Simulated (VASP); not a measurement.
# ScAg3 (Fm-3m) in VASP: further runs

ScAg3 is run at these levels: PBEsol; tasks: single point.

All numbers are computed with VASP 6.6.1; they aren't measurements. Logs are shortened: lines on timing, memory, paths and dates and some standing lists are left out, and cuts for length are marked.

**1. The cell of the first run**

The structure is cubic, space group Fm-3m (No. 225). The conventional cell has a = 6.533 Å, b = 6.533 Å, c = 6.533 Å, α = 90.00°, β = 90.00°, γ = 90.00°. Sc (site symmetry m-3m) has 14 Ag at 2.83 to 3.27 Å within 3.7 Å. Ag (site symmetry m-3m) has 8 Ag at 2.83 Å and 6 Sc at 3.27 Å within 3.7 Å. Ag (site symmetry -43m) has 4 Sc at 2.83 Å and 10 Ag at 2.83 to 3.27 Å within 3.7 Å.

**2. Single point, PBEsol**

Input file INCAR:

```
SYSTEM = ScAg3
  ALGO = Normal
  EDIFF = 1E-6
  ENCUT = 500
  GGA = PS
  GGA_COMPAT = .False.
  ISIF = 2
  ISMEAR = -1
  LASPH = .True.
  LCHARG = .True.
  LELF = .True.
  LREAL = .False.
  LVHAR = .True.
  LWAVE = .False.
  NBANDS = 30
  NELM = 120
  PREC = Accurate
  SIGMA = 0.1
```

Input file KPOINTS:

```
k-points
0
Gamma
  6 6 6
  0 0 0
```

Input file POSCAR:

```
ScAg3
1.0
    0.0000000000      3.2666281075      3.2666281075
    3.2666281075      0.0000000000      3.2666281075
    3.2666281075      3.2666281075      0.0000000000
Sc Ag
1 3
Direct
    0.0000000000      0.0000000000      0.0000000000
    0.5000000000      0.5000000000      0.5000000000
    0.2500000000      0.2500000000      0.2500000000
    0.7500000000      0.7500000000      0.7500000000
```

Potentials or basis: VASP PAW PBE potentials, release 64 (Sc_sv, Ag).

Run with:

```bash
$ cat potpaw_PBE.64/Sc_sv/POTCAR potpaw_PBE.64/Ag/POTCAR > POTCAR
$ mpirun -np 1 vasp_std > vasp.out
```

OUTCAR:

```text
SYSTEM = ScAg3
   EDIFF = 1E-6
   ENCUT = 500
   GGA = PS
   ISIF = 2
   ISMEAR = -1
   LASPH = .True.
   LREAL = .False.
   NELM = 120
   PREC = Accurate

 ion  position               nearest neighbor table
   1  0.000  0.000  0.000-   4 2.83   4 2.83   4 2.83   3 2.83   4 2.83   3 2.83   3 2.83   3 2.83
                             2 3.27   2 3.27   2 3.27   2 3.27   2 3.27   2 3.27
   2  0.500  0.500  0.500-   3 2.83   3 2.83   3 2.83   3 2.83   4 2.83   4 2.83   4 2.83   4 2.83
                             1 3.27   1 3.27   1 3.27   1 3.27   1 3.27   1 3.27
   3  0.250  0.250  0.250-   1 2.83   1 2.83   1 2.83   1 2.83   2 2.83   2 2.83   2 2.83   2 2.83
                             4 3.27   4 3.27   4 3.27   4 3.27   4 3.27   4 3.27
   4  0.750  0.750  0.750-   2 2.83   2 2.83   2 2.83   1 2.83   2 2.83   1 2.83   1 2.83   1 2.83
                             3 3.27   3 3.27   3 3.27   3 3.27   3 3.27   3 3.27

  LATTYP: Found a face centered cubic cell.
 ALAT       =     6.5332562150

  Lattice vectors:

 A1 = (   0.0000000000,   3.2666281075,   3.2666281075)
 A2 = (   3.2666281075,   0.0000000000,   3.2666281075)
 A3 = (   3.2666281075,   3.2666281075,   0.0000000000)

Analysis of symmetry for initial positions (statically):
=====================================================================
 Subroutine PRICEL returns:
 Original cell was already a primitive cell.

 Routine SETGRP: Setting up the symmetry group for a
 face centered cubic supercell.

 Subroutine GETGRP returns: Found 48 space group operations
 (whereof 48 operations were pure point group operations)
 out of a pool of 48 trial point group operations.

The static configuration has the point symmetry O_h .

Analysis of symmetry for dynamics (positions and initial velocities):
=====================================================================
 Subroutine PRICEL returns:
 Original cell was already a primitive cell.

 Routine SETGRP: Setting up the symmetry group for a
 face centered cubic supercell.

 Subroutine GETGRP returns: Found 48 space group operations
 (whereof 48 operations were pure point group operations)
 out of a pool of 48 trial point group operations.

The dynamic configuration has the point symmetry O_h .

 Subroutine INISYM returns: Found 48 space group operations
 (whereof 48 operations are pure point group operations),
 and found     1 'primitive' translations

----------------------------------------------------------------------------------------

                                     Primitive cell

  volume of cell :      69.7155

  direct lattice vectors                    reciprocal lattice vectors
     0.000000000  3.266628107  3.266628107    -0.153063031  0.153063031  0.153063031
     3.266628107  0.000000000  3.266628107     0.153063031 -0.153063031  0.153063031
     3.266628107  3.266628107  0.000000000     0.153063031  0.153063031 -0.153063031

  length of vectors
     4.619709773  4.619709773  4.619709773     0.265112947  0.265112947  0.265112947

  position of ions in fractional coordinates (direct lattice)
     0.000000000  0.000000000  0.000000000
     0.500000000  0.500000000  0.500000000
     0.250000000  0.250000000  0.250000000
     0.750000000  0.750000000  0.750000000

  ion indices of the primitive-cell ions
   primitive index   ion index
                 1           1
                 2           2
                 3           3
                 4           4

----------------------------------------------------------------------------------------

 KPOINTS: k-points

Automatic generation of k-mesh.
 Grid dimensions read from file:
 generate k-points for:    6    6    6

 Generating k-lattice:

  Cartesian coordinates                     Fractional coordinates (reciprocal lattice)
    -0.025510505  0.025510505  0.025510505     0.166666667  0.000000000  0.000000000
     0.025510505 -0.025510505  0.025510505     0.000000000  0.166666667  0.000000000
     0.025510505  0.025510505 -0.025510505     0.000000000  0.000000000  0.166666667

  Length of vectors
     0.044185491  0.044185491  0.044185491

  Shift w.r.t. Gamma in fractional coordinates (k-lattice)
     0.000000000  0.000000000  0.000000000

 Subroutine IBZKPT returns following result:
 ===========================================

 Found     16 irreducible k-points:

 Following reciprocal coordinates:
            Coordinates               Weight
  0.000000  0.000000  0.000000      1.000000
  0.166667  0.000000  0.000000      8.000000
  0.333333  0.000000  0.000000      8.000000
  0.500000  0.000000  0.000000      4.000000
  0.166667  0.166667  0.000000      6.000000
  0.333333  0.166667  0.000000     24.000000
[... 8 lines left out ...]
 -0.333333  0.333333  0.166667     24.000000
 -0.333333  0.500000  0.166667     12.000000
   k-points           NKPTS =     16   k-points in BZ     NKDIM =     16   number of bands    NBANDS=     30
   number of dos      NEDOS =    301   number of ions     NIONS =      4
   total plane-waves  NPLWV =  46656
   dimension x,y,z NGX =    36 NGY =   36 NGZ =   36
   dimension x,y,z NGXF=    72 NGYF=   72 NGZF=   72
   ions per type =               1   3
   NGX,Y,Z   is equivalent  to a cutoff of  12.96, 12.96, 12.96 a.u.
   NGXF,Y,Z  is equivalent  to a cutoff of  25.91, 25.91, 25.91 a.u.
 SYSTEM =  ScAg3
   PREC   = accura    normal or accurate (medium, high low for compatibility)
   ISTART =      0    job   : 0-new  1-cont  2-samecut
   ICHARG =      2    charge: 1-file 2-atom 10-const
   ISPIN  =      1    spin polarized calculation?
   LNONCOLLINEAR =      F non collinear calculations
   LSORBIT =      F    spin-orbit coupling
   LASPH  =      T    aspherical Exc in radial PAW
   ENCUT  =  500.0 eV  36.75 Ry    6.06 a.u.   8.42  8.42  8.42*2*pi/ulx,y,z
   NELM   =    120;   NELMIN=  2; NELMDL= -5     # of ELM steps
   EDIFF  = 0.1E-05   stopping-criterion for ELM
   LREAL  =      F    real-space projection
   EDIFFG = 0.1E-04   stopping-criterion for IOM
   NSW    =      0    number of steps for IOM
   IBRION =     -1    ionic relax: 0-MD 1-quasi-New 2-CG
   NFREE  =      0    steps in history (QN), initial steepest desc. (CG)
   ISIF   =      2    stress and relaxation
   ISYM   =      2    0-nonsym 1-usesym 2-fastsym
   POTIM  = 0.5000    time-step for ionic-motion
   TEBEG  =    0.0;   TEEND  =   0.0 temperature during run
   PSTRESS=    0.0 pullay stress
   NELECT =      44.0000    total number of electrons
   NUPDOWN=      -1.0000    fix difference up-down
   EMIN   =  10.00;   EMAX   =-10.00  energy-range for DOS
   EFERMI =   0.00;   METHOD = LEGACY
   ISMEAR =    -1;   SIGMA  =   0.10  broadening in eV -4-tet -1-fermi 0-gaus
   EFERMI_NEDOS =   21; number of points for ismear=-14 and -15
   IALGO  =     38    algorithm
   IMIX   =      4    mixing-type and parameters
     AMIX     =   0.40;   BMIX     =  1.00
     AMIX_MAG =   1.60;   BMIX_MAG =  1.00
  volume/ion in A,a.u.               =      17.43       117.62
  Fermi-wavevector in a.u.,A,eV,Ry     =   1.404266  2.653678 26.830183  1.971963
  Thomas-Fermi vector in A             =   2.526845
   LORBIT       =      0    0 simple, 1 ext, 2 COOP (PROOUT), +10 PAW based schemes
   GGA     = PS    functional components
   LHFCALC =     F    Hartree Fock is set to
   AEXX    =    0.0000 exact exchange contribution
   IVDW    =     0    specifies the selected vdW correction
   LEPSILON=     F    determine dielectric tensor
   LRPA    =     F    only Hartree local field effects (RPA)
 non-spin polarized calculation
  energy-cutoff  :      500.00
  volume of cell :       69.72
 maximum number of plane-waves:      1807
 NGX is ok and might be reduce to    36
   NGX = 17   NGY = 17   NGZ = 17

 number of electron      43.9999997 magnetization

 Free energy of the ion-electron system (eV)
  ---------------------------------------------------
  ext. energy  EPLUGINS =         0.00000000
  ---------------------------------------------------
  free energy    TOTEN  =       -17.37515587 eV

  energy without entropy =      -17.28904053  energy(sigma->0) =      -17.33209820

 E-fermi :   7.8540     XC(G=0): -12.1110

 val. band max:        7.8374608512   @ k =   0.5000   0.3333   0.0000
 cond. band min:       7.8960460274   @ k =   0.3333   0.3333   0.0000
 fundamental gap:      0.0585851762
 Fermi energy:         7.8539765839

 k-point     1 :       0.0000    0.0000    0.0000
  band No.  band energies     occupation
      1     -41.9076      2.00000
      2     -20.6371      2.00000
      3     -20.6371      2.00000
      4     -20.6371      2.00000
      5       0.1733      2.00000
      6       1.4861      2.00000
[... 22 lines left out ...]
     29      13.7873      0.00000
     30      15.0026      0.00000

 k-point     2 :       0.1667    0.0000    0.0000
  band No.  band energies     occupation
      1     -41.9075      2.00000
      2     -20.6393      2.00000
      3     -20.6373      2.00000
      4     -20.6373      2.00000
      5       0.5121      2.00000
      6       1.6230      2.00000
[... 22 lines left out ...]
     29      13.8340      0.00000
     30      14.4048      0.00000

 k-point     3 :       0.3333    0.0000    0.0000
  band No.  band energies     occupation
      1     -41.9071      2.00000
      2     -20.6438      2.00000
      3     -20.6377      2.00000
      4     -20.6377      2.00000
      5       1.3745      2.00000
      6       1.9755      2.00000
[... 22 lines left out ...]
     29      13.4020      0.00000
     30      14.2494      0.00000

 k-point     4 :       0.5000    0.0000    0.0000
  band No.  band energies     occupation
      1     -41.9070      2.00000
      2     -20.6460      2.00000
      3     -20.6379      2.00000
      4     -20.6379      2.00000
      5       2.0132      2.00000
      6       2.1578      2.00000
[... 352 lines left out ...]
     29      14.5261      0.00000
     30      14.6540      0.00000

 k-point    15 :      -0.3333    0.3333    0.1667
  band No.  band energies     occupation
      1     -41.9068      2.00000
      2     -20.6435      2.00000
      3     -20.6413      2.00000
      4     -20.6384      2.00000
      5       1.7893      2.00000
      6       1.8329      2.00000
[... 22 lines left out ...]
     29      14.4211      0.00000
     30      15.4334      0.00000

 k-point    16 :      -0.3333    0.5000    0.1667
  band No.  band energies     occupation
      1     -41.9068      2.00000
      2     -20.6446      2.00000
      3     -20.6404      2.00000
      4     -20.6386      2.00000
      5       1.6222      2.00000
      6       1.6517      2.00000
[... 22 lines left out ...]
     29      14.6751      0.00000
     30      14.7231      0.00000

------------------------ aborting loop because EDIFF is reached ----------------------------------------

  FORCE on cell =-STRESS in cart. coord.  units (eV):
  Direction    XX          YY          ZZ          XY          YZ          ZX
  --------------------------------------------------------------------------------------
  -------------------------------------------------------------------------------------
  Total        0.7062591      0.7062591      0.7062591     -0.0000000      0.0000000      0.0000000
  in kB       16.2310102     16.2310102     16.2310102     -0.0000000      0.0000000      0.0000000
  external PRESSURE =      16.2310102 kB  Pullay stress =       0.0000000 kB

 VOLUME and BASIS-vectors are now :
 -----------------------------------------------------------------------------
  energy-cutoff  :      500.00
  volume of cell :       69.72
      direct lattice vectors                 reciprocal lattice vectors
     0.000000000  3.266628107  3.266628107    -0.153063031  0.153063031  0.153063031
     3.266628107  0.000000000  3.266628107     0.153063031 -0.153063031  0.153063031
     3.266628107  3.266628107  0.000000000     0.153063031  0.153063031 -0.153063031

 POSITION                                       TOTAL-FORCE (eV/Angst)
 -----------------------------------------------------------------------------------
      0.00000      0.00000      0.00000         0.000000     -0.000000     -0.000000
      3.26663      3.26663      3.26663         0.000000     -0.000000     -0.000000
      1.63331      1.63331      1.63331         0.000000     -0.000000      0.000000
      4.89994      4.89994      4.89994        -0.000000      0.000000     -0.000000
 -----------------------------------------------------------------------------------
    total drift:                                0.000000      0.000000      0.000000

  FREE ENERGIE OF THE ION-ELECTRON SYSTEM (eV)
  ---------------------------------------------------
  free  energy   TOTEN  =       -17.3751558721 eV

  energy  without entropy=      -17.2890405329  energy(sigma->0) =      -17.33209820
```

Wall time 80 s (1 thread of Intel Xeon 8259CL, shared host); peak memory 0.21 GiB.

What came out:

| Quantity | Value |
| --- | --- |
| Free energy | -17.3752 eV |
| Pressure | 1.6 GPa |
| Band gap on the k mesh | zero (bands 22 and 23 overlap by 1.77 eV) |

Caveat: the PAW data sets were made with another functional, which shifts forces and pressure a little.

[end of part 1 of 2]

The gap in the log of VASP goes by the Fermi energy; the results here count the filled bands.